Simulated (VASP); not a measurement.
# Na3BrO (Pm-3m) in VASP: notebook, part 2 of 2

VASP 6.6.1. The steps go on from the part before.

**3. Single point, PBEsol**

This run uses another cell than the first one, of 19.03 Å³/atom.

Contents of INCAR:

```
SYSTEM = Na3BrO
ALGO = Normal
EDIFF = 1E-6
ENCUT = 600
GGA = PS
GGA_COMPAT = .False.
ISIF = 2
ISMEAR = 0
LASPH = .True.
LCHARG = .False.
LREAL = .False.
LWAVE = .False.
NBANDS = 25
NELM = 120
PREC = Accurate
SIGMA = 0.02
```

Contents of KPOINTS:

```
k-points
0
Gamma
  5 5 5
  0 0 0
```

Contents of POSCAR:

```
Na3BrO
1.0
    4.5651013820      0.0000000000      0.0000000000
    0.0000000000      4.5651013820      0.0000000000
    0.0000000000      0.0000000000      4.5651013820
Br O Na
1 1 3
Direct
    0.0000000000      0.0000000000      0.0000000000
    0.5000000000      0.5000000000      0.5000000000
    0.5000000000      0.5000000000      0.0000000000
    0.0000000000      0.5000000000      0.5000000000
    0.5000000000      0.0000000000      0.5000000000
```

Potentials or basis: VASP PAW PBE potentials, release 64 (Br, O, Na_pv).

The run is started by

```
$ cat potpaw_PBE.64/Br/POTCAR potpaw_PBE.64/O/POTCAR potpaw_PBE.64/Na_pv/POTCAR > POTCAR
$ mpirun -np 1 vasp_std > vasp.out
```

OUTCAR:

```text
SYSTEM = Na3BrO
   EDIFF = 1E-6
   ENCUT = 600
   GGA = PS
   ISIF = 2
   ISMEAR = 0
   LASPH = .True.
   LREAL = .False.
   NELM = 120
   PREC = Accurate

 ion  position               nearest neighbor table
   1  0.000  0.000  0.000-
   2  0.500  0.500  0.500-   3 2.28   4 2.28   5 2.28   3 2.28   5 2.28   4 2.28
   3  0.500  0.500  0.000-   2 2.28   2 2.28
   4  0.000  0.500  0.500-   2 2.28   2 2.28
   5  0.500  0.000  0.500-   2 2.28   2 2.28

  LATTYP: Found a simple cubic cell.
 ALAT       =     4.5651013820

  Lattice vectors:

 A1 = (   4.5651013820,   0.0000000000,   0.0000000000)
 A2 = (   0.0000000000,   4.5651013820,   0.0000000000)
 A3 = (   0.0000000000,   0.0000000000,   4.5651013820)

Analysis of symmetry for initial positions (statically):
=====================================================================
 Subroutine PRICEL returns:
 Original cell was already a primitive cell.

 Routine SETGRP: Setting up the symmetry group for a
 simple cubic supercell.

 Subroutine GETGRP returns: Found 48 space group operations
 (whereof 48 operations were pure point group operations)
 out of a pool of 48 trial point group operations.

The static configuration has the point symmetry O_h .

Analysis of symmetry for dynamics (positions and initial velocities):
=====================================================================
 Subroutine PRICEL returns:
 Original cell was already a primitive cell.

 Routine SETGRP: Setting up the symmetry group for a
 simple cubic supercell.

 Subroutine GETGRP returns: Found 48 space group operations
 (whereof 48 operations were pure point group operations)
 out of a pool of 48 trial point group operations.

The dynamic configuration has the point symmetry O_h .

 Subroutine INISYM returns: Found 48 space group operations
 (whereof 48 operations are pure point group operations),
 and found     1 'primitive' translations

----------------------------------------------------------------------------------------

                                     Primitive cell

  volume of cell :      95.1374

  direct lattice vectors                    reciprocal lattice vectors
     4.565101382  0.000000000  0.000000000     0.219053186  0.000000000  0.000000000
     0.000000000  4.565101382  0.000000000     0.000000000  0.219053186  0.000000000
     0.000000000  0.000000000  4.565101382     0.000000000  0.000000000  0.219053186

  length of vectors
     4.565101382  4.565101382  4.565101382     0.219053186  0.219053186  0.219053186

  position of ions in fractional coordinates (direct lattice)
     0.000000000  0.000000000  0.000000000
     0.500000000  0.500000000  0.500000000
     0.500000000  0.500000000  0.000000000
     0.000000000  0.500000000  0.500000000
     0.500000000  0.000000000  0.500000000

  ion indices of the primitive-cell ions
   primitive index   ion index
                 1           1
                 2           2
                 3           3
                 4           4
                 5           5

----------------------------------------------------------------------------------------

 KPOINTS: k-points

Automatic generation of k-mesh.
 Grid dimensions read from file:
 generate k-points for:    5    5    5

 Generating k-lattice:

  Cartesian coordinates                     Fractional coordinates (reciprocal lattice)
     0.043810637  0.000000000  0.000000000     0.200000000  0.000000000  0.000000000
     0.000000000  0.043810637  0.000000000     0.000000000  0.200000000  0.000000000
     0.000000000  0.000000000  0.043810637     0.000000000  0.000000000  0.200000000

  Length of vectors
     0.043810637  0.043810637  0.043810637

  Shift w.r.t. Gamma in fractional coordinates (k-lattice)
     0.000000000  0.000000000  0.000000000

 Subroutine IBZKPT returns following result:
 ===========================================

 Found     10 irreducible k-points:

 Following reciprocal coordinates:
            Coordinates               Weight
  0.000000  0.000000  0.000000      1.000000
  0.200000  0.000000  0.000000      6.000000
  0.400000  0.000000  0.000000      6.000000
  0.200000  0.200000  0.000000     12.000000
  0.400000  0.200000  0.000000     24.000000
  0.400000  0.400000  0.000000     12.000000
  0.200000  0.200000  0.200000      8.000000
  0.400000  0.200000  0.200000     24.000000
  0.400000  0.400000  0.200000     24.000000
  0.400000  0.400000  0.400000      8.000000
   k-points           NKPTS =     10   k-points in BZ     NKDIM =     10   number of bands    NBANDS=     25
   number of dos      NEDOS =    301   number of ions     NIONS =      5
   total plane-waves  NPLWV =  46656
   dimension x,y,z NGX =    36 NGY =   36 NGZ =   36
   dimension x,y,z NGXF=    72 NGYF=   72 NGZF=   72
   ions per type =               1   1   3
   NGX,Y,Z   is equivalent  to a cutoff of  13.11, 13.11, 13.11 a.u.
   NGXF,Y,Z  is equivalent  to a cutoff of  26.22, 26.22, 26.22 a.u.
 SYSTEM =  Na3BrO
   PREC   = accura    normal or accurate (medium, high low for compatibility)
   ISTART =      0    job   : 0-new  1-cont  2-samecut
   ICHARG =      2    charge: 1-file 2-atom 10-const
   ISPIN  =      1    spin polarized calculation?
   LNONCOLLINEAR =      F non collinear calculations
   LSORBIT =      F    spin-orbit coupling
   LASPH  =      T    aspherical Exc in radial PAW
   ENCUT  =  600.0 eV  44.10 Ry    6.64 a.u.   9.12  9.12  9.12*2*pi/ulx,y,z
   NELM   =    120;   NELMIN=  2; NELMDL= -5     # of ELM steps
   EDIFF  = 0.1E-05   stopping-criterion for ELM
   LREAL  =      F    real-space projection
   EDIFFG = 0.1E-04   stopping-criterion for IOM
   NSW    =      0    number of steps for IOM
   IBRION =     -1    ionic relax: 0-MD 1-quasi-New 2-CG
   NFREE  =      0    steps in history (QN), initial steepest desc. (CG)
   ISIF   =      2    stress and relaxation
   ISYM   =      2    0-nonsym 1-usesym 2-fastsym
   POTIM  = 0.5000    time-step for ionic-motion
   TEBEG  =    0.0;   TEEND  =   0.0 temperature during run
   PSTRESS=    0.0 pullay stress
   NELECT =      34.0000    total number of electrons
   NUPDOWN=      -1.0000    fix difference up-down
   EMIN   =  10.00;   EMAX   =-10.00  energy-range for DOS
   EFERMI =   0.00;   METHOD = LEGACY
   ISMEAR =     0;   SIGMA  =   0.02  broadening in eV -4-tet -1-fermi 0-gaus
   EFERMI_NEDOS =   21; number of points for ismear=-14 and -15
   IALGO  =     38    algorithm
   IMIX   =      4    mixing-type and parameters
     AMIX     =   0.40;   BMIX     =  1.00
     AMIX_MAG =   1.60;   BMIX_MAG =  1.00
  volume/ion in A,a.u.               =      19.03       128.40
  Fermi-wavevector in a.u.,A,eV,Ry     =   1.161763  2.195413 18.363678  1.349692
  Thomas-Fermi vector in A             =   2.298331
   LORBIT       =      0    0 simple, 1 ext, 2 COOP (PROOUT), +10 PAW based schemes
   GGA     = PS    functional components
   LHFCALC =     F    Hartree Fock is set to
   AEXX    =    0.0000 exact exchange contribution
   IVDW    =     0    specifies the selected vdW correction
   LEPSILON=     F    determine dielectric tensor
   LRPA    =     F    only Hartree local field effects (RPA)
 non-spin polarized calculation
 Gauss-broadening in eV      SIGMA  =   0.02
  energy-cutoff  :      600.00
  volume of cell :       95.14
 maximum number of plane-waves:      3191
   NGX = 19   NGY = 19   NGZ = 19

 number of electron      33.9999967 magnetization

 Free energy of the ion-electron system (eV)
  ---------------------------------------------------
  ext. energy  EPLUGINS =         0.00000000
  ---------------------------------------------------
  free energy    TOTEN  =       -18.18120914 eV

  energy without entropy =      -18.18120914  energy(sigma->0) =      -18.18120914

 E-fermi :   0.9475     XC(G=0):  -8.5836

 val. band max:        0.8542171306   @ k =   0.0000   0.0000   0.0000
 cond. band min:       2.7304954459   @ k =   0.0000   0.0000   0.0000
 fundamental gap:      1.8762783153
 Fermi energy:         0.9474617316

 k-point     1 :       0.0000    0.0000    0.0000
  band No.  band energies     occupation
      1     -21.2731      2.00000
      2     -21.2731      2.00000
      3     -21.2731      2.00000
      4     -21.2404      2.00000
      5     -21.2404      2.00000
      6     -21.2404      2.00000
[... 269 lines left out ...]
     24      10.4353      0.00000
     25      11.9244      0.00000

------------------------ aborting loop because EDIFF is reached ----------------------------------------

  FORCE on cell =-STRESS in cart. coord.  units (eV):
  Direction    XX          YY          ZZ          XY          YZ          ZX
  --------------------------------------------------------------------------------------
  -------------------------------------------------------------------------------------
  Total       -0.2309108     -0.2309108     -0.2309108     -0.0000000     -0.0000000      0.0000000
  in kB       -3.8886920     -3.8886920     -3.8886920     -0.0000000     -0.0000000      0.0000000
  external PRESSURE =      -3.8886920 kB  Pullay stress =       0.0000000 kB

 VOLUME and BASIS-vectors are now :
 -----------------------------------------------------------------------------
  energy-cutoff  :      600.00
  volume of cell :       95.14
      direct lattice vectors                 reciprocal lattice vectors
     4.565101382  0.000000000  0.000000000     0.219053186  0.000000000  0.000000000
     0.000000000  4.565101382  0.000000000     0.000000000  0.219053186  0.000000000
     0.000000000  0.000000000  4.565101382     0.000000000  0.000000000  0.219053186

 POSITION                                       TOTAL-FORCE (eV/Angst)
 -----------------------------------------------------------------------------------
      0.00000      0.00000      0.00000         0.000000      0.000000      0.000000
      2.28255      2.28255      2.28255         0.000000      0.000000      0.000000
      2.28255      2.28255      0.00000         0.000000      0.000000      0.000000
      0.00000      2.28255      2.28255         0.000000      0.000000      0.000000
      2.28255      0.00000      2.28255         0.000000      0.000000      0.000000
 -----------------------------------------------------------------------------------
    total drift:                                0.000000      0.000000      0.000000

  FREE ENERGIE OF THE ION-ELECTRON SYSTEM (eV)
  ---------------------------------------------------
  free  energy   TOTEN  =       -18.1812091435 eV

  energy  without entropy=      -18.1812091435  energy(sigma->0) =      -18.18120914
```

stdout:

```text
POSCAR found type information on POSCAR BrO Na
 POSCAR found :  3 types and       5 ions
 scaLAPACK will be used
 -----------------------------------------------------------------------------
|                                                                             |
|                                                                             |
|     You enforced a specific xc type in the INCAR file but a different       |
|     I HOPE YOU KNOW WHAT YOU ARE DOING!                                     |
|                                                                             |
 -----------------------------------------------------------------------------

 LDA part: xc-table for (Slater+PW92), standard interpolation
 POSCAR, INCAR and KPOINTS ok, starting setup
 FFT: planning ... GRIDC
 FFT: planning ... GRID_SOFT
 FFT: planning ... GRID
 WAVECAR not read
 entering main loop
```

It took 48 s on 1 thread of Intel Xeon 8259CL, shared host; peak memory 0.21 GiB.

What came out:

- Free energy: -18.1812 eV
- Pressure: -0.4 GPa
- Band gap on the k mesh: 1.88 eV

Levels at points of the mesh, in eV from the valence-band top:
```
           k point  band 14  band 15  band 16  band 17  band 18  band 19  band 20  band 21
(0.00, 0.00, 0.00)    -2.69     0.00     0.00     0.00     1.88     4.85     4.85     8.99
```

Caveat: the PAW data sets were made with another functional, which shifts forces and pressure a little.
